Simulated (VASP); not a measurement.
Calculation: LDA (Ceperley-Alder, Perdew-Zunger), VASP's LDA PAW potentials (set 64) (plane waves; VASP).

A VASP calculation is set up with these files.

INCAR:
```
! general
SYSTEM = BN
PREC   = Accurate
ENCUT  = 520
LREAL  = F
LASPH  = T

! electronic loop
EDIFF  = 1E-8
NELM   = 100
ALGO   = Normal

! smearing
ISMEAR = 0
SIGMA  = 0.05

! ions
IBRION = 1
NSW    = 30
ISIF   = 2
EDIFFG = -0.001

! output
LWAVE  = F
LCHARG = F
```

POSCAR:
```
BN
1
    0.0000000000     1.8153769611     1.8153769611
    1.8153769611     0.0000000000     1.8153769611
    1.8153769611     1.8153769611     0.0000000000
B N
1 1
Direct
  0.0000000000   0.0000000000   0.0000000000
  0.2500000000   0.2500000000   0.2500000000
```

KPOINTS:
```
Automatic mesh
0
Gamma
11 11 11
0 0 0
```

POTCAR, in this order: B N (LDA.64 set). Program: vasp_std.

The run wrote:

File OUTCAR:
```
 ion  position               nearest neighbor table
   1  0.000  0.000  0.000-   2 1.57   2 1.57   2 1.57   2 1.57
   2  0.250  0.250  0.250-   1 1.57   1 1.57   1 1.57   1 1.57
  LATTYP: Found a face centered cubic cell.
 ALAT       =     3.6307539222
 Subroutine PRICEL returns:
 Original cell was already a primitive cell.
 Subroutine GETGRP returns: Found 24 space group operations
The static configuration has the point symmetry T_d .
The dynamic configuration has the point symmetry T_d .
 Subroutine INISYM returns: Found 24 space group operations
 Subroutine IBZKPT returns following result:
 Found     56 irreducible k-points:

 Following reciprocal coordinates:
            Coordinates               Weight
  0.000000  0.000000  0.000000      1.000000
  0.090909  0.000000  0.000000      8.000000
  0.181818  0.000000  0.000000      8.000000
  0.272727  0.000000  0.000000      8.000000
  0.363636  0.000000  0.000000      8.000000
  0.454545  0.000000  0.000000      8.000000
  0.090909  0.090909  0.000000      6.000000
  0.181818  0.090909  0.000000     24.000000
  0.272727  0.090909  0.000000     24.000000
  0.363636  0.090909  0.000000     24.000000
  0.454545  0.090909  0.000000     24.000000
 -0.454545  0.090909  0.000000     24.000000
 -0.363636  0.090909  0.000000     24.000000
 -0.272727  0.090909  0.000000     24.000000
 -0.181818  0.090909  0.000000     24.000000
 -0.090909  0.090909  0.000000     12.000000
  0.181818  0.181818  0.000000      6.000000
  0.272727  0.181818  0.000000     24.000000
  0.363636  0.181818  0.000000     24.000000
  0.454545  0.181818  0.000000     24.000000
 -0.454545  0.181818  0.000000     24.000000
 -0.363636  0.181818  0.000000     24.000000
 -0.272727  0.181818  0.000000     24.000000
 -0.181818  0.181818  0.000000     12.000000
  0.272727  0.272727  0.000000      6.000000
  0.363636  0.272727  0.000000     24.000000
  0.454545  0.272727  0.000000     24.000000
 -0.454545  0.272727  0.000000     24.000000
 -0.363636  0.272727  0.000000     24.000000
 -0.272727  0.272727  0.000000     12.000000
  0.363636  0.363636  0.000000      6.000000
  0.454545  0.363636  0.000000     24.000000
 -0.454545  0.363636  0.000000     24.000000
 -0.363636  0.363636  0.000000     12.000000
  0.454545  0.454545  0.000000      6.000000
 -0.454545  0.454545  0.000000     12.000000
  0.272727  0.181818  0.090909     24.000000
  0.363636  0.181818  0.090909     48.000000
  0.454545  0.181818  0.090909     48.000000
 -0.454545  0.181818  0.090909     48.000000
   k-points           NKPTS =     56   k-points in BZ     NKDIM =     56   number of bands    NBANDS=      8
   number of dos      NEDOS =    301   number of ions     NIONS =      2
   total plane-waves  NPLWV =   8000
   dimension x,y,z NGX =    20 NGY =   20 NGZ =   20
   dimension x,y,z NGXF=    40 NGYF=   40 NGZF=   40
   ions per type =               1   1
   PREC   = accura    normal or accurate (medium, high low for compatibility)
   ISTART =      0    job   : 0-new  1-cont  2-samecut
   ICHARG =      2    charge: 1-file 2-atom 10-const
   ISPIN  =      1    spin polarized calculation?
   LNONCOLLINEAR =      F non collinear calculations
   LSORBIT =      F    spin-orbit coupling
   INIWAV =      1    electr: 0-lowe 1-rand  2-diag
   ENCUT  =  520.0 eV  38.22 Ry    6.18 a.u.   4.77  4.77  4.77*2*pi/ulx,y,z
   NELM   =    100;   NELMIN=  2; NELMDL= -5     # of ELM steps
   EDIFF  = 0.1E-07   stopping-criterion for ELM
   LREAL  =      F    real-space projection
   NLSPLINE    = F    spline interpolate recip. space projectors
   LMAXMIX     =    2 max onsite mixed and CHGCAR
...
```

File OSZICAR:
```
       N       E                     dE             d eps       ncg     rms          rms(c)
DAV:   1     0.510985059995E+01    0.51099E+01   -0.52907E+03   960   0.988E+02
DAV:   2    -0.203630104885E+02   -0.25473E+02   -0.24229E+02  1216   0.149E+02
DAV:   3    -0.204994955269E+02   -0.13649E+00   -0.13649E+00  1048   0.135E+01
DAV:   4    -0.204996161866E+02   -0.12066E-03   -0.12066E-03  1200   0.390E-01
DAV:   5    -0.204996162316E+02   -0.45017E-07   -0.45017E-07   984   0.516E-03    0.643E+00
DAV:   6    -0.195287077385E+02    0.97091E+00   -0.38295E+00   896   0.139E+01    0.305E+00
DAV:   7    -0.194243296791E+02    0.10438E+00   -0.88269E-02  1168   0.274E+00    0.176E+00
DAV:   8    -0.193929166190E+02    0.31413E-01   -0.59753E-02   960   0.192E+00    0.172E-01
DAV:   9    -0.193927579542E+02    0.15866E-03   -0.48456E-04   896   0.243E-01    0.777E-02
DAV:  10    -0.193927394266E+02    0.18528E-04   -0.55595E-05  1176   0.863E-02    0.132E-02
DAV:  11    -0.193927399474E+02   -0.52071E-06   -0.21401E-06   952   0.116E-02    0.510E-03
DAV:  12    -0.193927398358E+02    0.11152E-06   -0.68425E-07   920   0.599E-03    0.198E-04
DAV:  13    -0.193927398370E+02   -0.11185E-08   -0.10994E-08   560   0.125E-03
   1 F= -.19392740E+02 E0= -.19392740E+02  d E =-.193927E+02
```

File OUTCAR:
```
------------------------ aborting loop because EDIFF is reached ----------------------------------------
  FORCE on cell =-STRESS in cart. coord.  units (eV):
  Direction    XX          YY          ZZ          XY          YZ          ZX
  --------------------------------------------------------------------------------------
  Total       -1.1013732     -1.1013732     -1.1013732      0.0000000      0.0000000      0.0000000
  in kB     -147.4737196   -147.4737196   -147.4737196      0.0000000      0.0000000      0.0000000
  external PRESSURE =    -147.4737196 kB  Pullay stress =       0.0000000 kB
  volume of cell :       11.97
      direct lattice vectors                 reciprocal lattice vectors
     0.000000000  1.815376961  1.815376961    -0.275424890  0.275424890  0.275424890
     1.815376961  0.000000000  1.815376961     0.275424890 -0.275424890  0.275424890
     1.815376961  1.815376961  0.000000000     0.275424890  0.275424890 -0.275424890
  FREE ENERGIE OF THE ION-ELECTRON SYSTEM (eV)
  ---------------------------------------------------
  free  energy   TOTEN  =       -19.3927398370 eV

  energy  without entropy=      -19.3927398369  energy(sigma->0) =      -19.39273984

 reached required accuracy - stopping structural energy minimisation
```
(Selected blocks of OUTCAR.)

The compound is BN in the zinc blende structure. This cell is one point of a volume scan, at 1.04 of the reference volume. The start is the result of an earlier pass.
